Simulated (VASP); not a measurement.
Set up this calculation in VASP 6.6.1, as the native input.

| Item | Value |
| --- | --- |
| Task | single point |
| Functional | PBE |
| Dispersion | D3(BJ) |
| Potentials or basis | VASP PAW PBE potentials, release 64 (W_sv, S, Te) |
| Cutoff | 520 eV |
| k mesh | 9 × 9 × 1 |
| Occupations | gaussian, width 0.05 eV |
| Spin | no spin polarisation |
| Dipole correction | yes |
| Further INCAR settings | ALGO = Fast; EDIFF = 1e-06; NBANDS = 35 |

The structure of TeWS lies in POSCAR:

```
TeWS
1.0
    3.3296719274      0.0000000000      0.0000000000
   -1.6648359637      2.8835804754      0.0000000000
    0.0000000000      0.0000000000     24.3129140307
W S Te
2 2 2
Direct
    0.0000000000      0.0000000000      0.2640031872
    0.8333333333      2.0000000000      0.5599963785
    0.3333333333      0.6666666667      0.3251957789
    0.5000000000      1.3333333333      0.6211889703
    0.3333333333      0.6666666667      0.1850868223
    0.5000000000      1.3333333333      0.4810800137
```

The cell was built by a generator and needn't be a form met in nature.

The cell isn't the ideal one: upper layer slid by (1/6, 4/6) of the cell.

The input as run:

INCAR

```
SYSTEM = TeWS
ALGO = Fast ; DIPOL = 0.5 0.5 0.406
EDIFF = 1E-6 ; ENCUT = 520
GGA = PE ; IDIPOL = 3
ISIF = 2 ; ISMEAR = 0
IVDW = 12 ; LASPH = .True.
LCHARG = .True. ; LDIPOL = .True.
LELF = .True. ; LREAL = .False.
LVACPOTAV = .True. ; LVHAR = .True.
LWAVE = .False. ; NBANDS = 35
NELM = 80 ; PREC = Accurate
SIGMA = 0.05
```

KPOINTS

```
k-points
0
Gamma
  9 9 1
  0 0 0
```

Potentials or basis: VASP PAW PBE potentials, release 64 (W_sv, S, Te).

Launch:

```console
$ cat potpaw_PBE.64/W_sv/POTCAR potpaw_PBE.64/S/POTCAR potpaw_PBE.64/Te/POTCAR > POTCAR
$ mpirun -np 1 vasp_std > vasp.out
```

Results of the run:

```
Largest force                          : 0.118 eV/Å
Band gap on the k mesh                 : 0.18 eV, indirect (least direct gap 0.44 eV)
Dispersion energy per atom             : -0.396 eV
Ionisation potential of the upper face : 5.72 eV
```

Caveat: spin-orbit coupling is left out, which moves the levels of the heavy elements.

Run time: 7.6 min on 1 thread of Intel(R) Xeon(R) 6975P-C (Granite Rapids) (shared host), peak memory 0.58 GiB.
